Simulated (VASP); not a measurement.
These are PBEsol GGA, VASP's PBE PAW potentials (set 64) (plane waves; VASP) values and carry that method's errors.

VASP input:

### KPOINTS
```
Automatic
0
G
 3 3 1
0 0 0
```

**INCAR**
```
ALGO=Normal
EDIFF=1E-6
ENCUT=300
GGA=PS
ISIF=2
ISMEAR=0
LASPH=.True.
LCHARG=.False.
LMAXMIX=4
LREAL=.False.
LWAVE=.False.
NELM=100
PREC=Accurate
SIGMA=0.01
SYSTEM=PbI2
```

File POSCAR:
```
PbI2
1
    4.6178400000     0.0000000000     0.0000000000
   -2.3089200000     3.9991670000     0.0000000000
    0.0000000000     0.0000000000    14.5512300000
Pb I
2 4
Direct
  0.6666670000   0.3333330000   0.5001000000
  0.3333330000   0.6666670000   0.0001000000
  0.6666670000   0.3333330000   0.8713500000
  0.3333330000   0.6666670000   0.3713500000
  0.0000000000   0.0000000000   0.1285500000
  0.0000000000   0.0000000000   0.6285500000
```

POTCAR, in this order: Pb_d I (PBE.64 set). Program: vasp_std.

Output

### OUTCAR
```
 ion  position               nearest neighbor table
   1  0.667  0.333  0.500-   6 3.26   6 3.26   6 3.26   4 3.26   4 3.26   4 3.26
   2  0.333  0.667  0.000-   5 3.26   5 3.26   5 3.26   3 3.26   3 3.26   3 3.26
   3  0.667  0.333  0.871-   2 3.26   2 3.26   2 3.26
   4  0.333  0.667  0.371-   1 3.26   1 3.26   1 3.26
   5  0.000  0.000  0.129-   2 3.26   2 3.26   2 3.26
   6  0.000  0.000  0.629-   1 3.26   1 3.26   1 3.26
  LATTYP: Found a hexagonal cell.
 ALAT       =     4.6178400000
 C/A-ratio  =     3.1510901201
 Subroutine PRICEL returns:
 Original cell was already a primitive cell.
 Subroutine GETGRP returns: Found 12 space group operations
The static configuration has the point symmetry C_3v.
 The point group associated with its full space group is C_6v.
The dynamic configuration has the point symmetry C_3v.
 Subroutine INISYM returns: Found 12 space group operations
 Subroutine IBZKPT returns following result:
 Found      3 irreducible k-points:

 Following reciprocal coordinates:
            Coordinates               Weight
  0.000000  0.000000  0.000000      1.000000
  0.333333  0.000000  0.000000      6.000000
  0.333333  0.333333  0.000000      2.000000
...
```

File OSZICAR:
```
       N       E                     dE             d eps       ncg     rms          rms(c)
DAV:   1     0.408143277892E+03    0.40814E+03   -0.17928E+04   198   0.996E+02
DAV:   2     0.220155922606E+02   -0.38613E+03   -0.38135E+03   240   0.310E+02
DAV:   3    -0.176369162967E+02   -0.39653E+02   -0.39562E+02   236   0.116E+02
DAV:   4    -0.189823629547E+02   -0.13454E+01   -0.13445E+01   275   0.290E+01
DAV:   5    -0.190056289950E+02   -0.23266E-01   -0.23263E-01   250   0.325E+00    0.469E+00
DAV:   6    -0.186264524546E+02    0.37918E+00   -0.63915E-01   256   0.506E+00    0.320E+00
DAV:   7    -0.186113983340E+02    0.15054E-01   -0.35448E-01   256   0.272E+00    0.109E+00
DAV:   8    -0.186077804914E+02    0.36178E-02   -0.56092E-02   248   0.175E+00    0.407E-01
DAV:   9    -0.186082449593E+02   -0.46447E-03   -0.43345E-03   250   0.417E-01    0.989E-02
DAV:  10    -0.186083601226E+02   -0.11516E-03   -0.45938E-04   266   0.152E-01    0.349E-02
DAV:  11    -0.186083867997E+02   -0.26677E-04   -0.56929E-05   258   0.442E-02    0.101E-02
DAV:  12    -0.186083875417E+02   -0.74192E-06   -0.89568E-06   216   0.171E-02
   1 F= -.18608388E+02 E0= -.18608388E+02  d E =-.531230E-26
```

OUTCAR:
```
------------------------ aborting loop because EDIFF is reached ----------------------------------------
  FORCE on cell =-STRESS in cart. coord.  units (eV):
  Direction    XX          YY          ZZ          XY          YZ          ZX
  --------------------------------------------------------------------------------------
  Total       -1.8661739     -1.8661741     -1.8218289      0.0000000      0.0000000      0.0000000
  in kB      -11.1263974    -11.1263988    -10.8620059      0.0000000      0.0000000      0.0000000
  external PRESSURE =     -11.0382674 kB  Pullay stress =       0.0000000 kB
  volume of cell :      268.73
      direct lattice vectors                 reciprocal lattice vectors
     4.617840000  0.000000000  0.000000000     0.216551461  0.125026037  0.000000000
    -2.308920000  3.999167000  0.000000000     0.000000000  0.250052073  0.000000000
     0.000000000  0.000000000 14.551230000     0.000000000  0.000000000  0.068722713
  FREE ENERGIE OF THE ION-ELECTRON SYSTEM (eV)
  ---------------------------------------------------
  free  energy   TOTEN  =       -18.6083875417 eV

  energy  without entropy=      -18.6083875417  energy(sigma->0) =      -18.60838754
```
(Selected blocks of OUTCAR.)

At this cut-off the stress carries a Pulay error, which pulls relaxed volumes low.

The structure comes from a computed database's PbI2 entry (P6_3mc); how it stands against other phases isn't given here. The cell was not relaxed at this level. The k-mesh is coarse (spacing up to 0.52 per Å, 2π included), so the numbers may not be converged in it. The run is one of a series of settings (KPOINTS 3×3×1 Γ-centred mesh against the base run), some of them coarse on purpose.
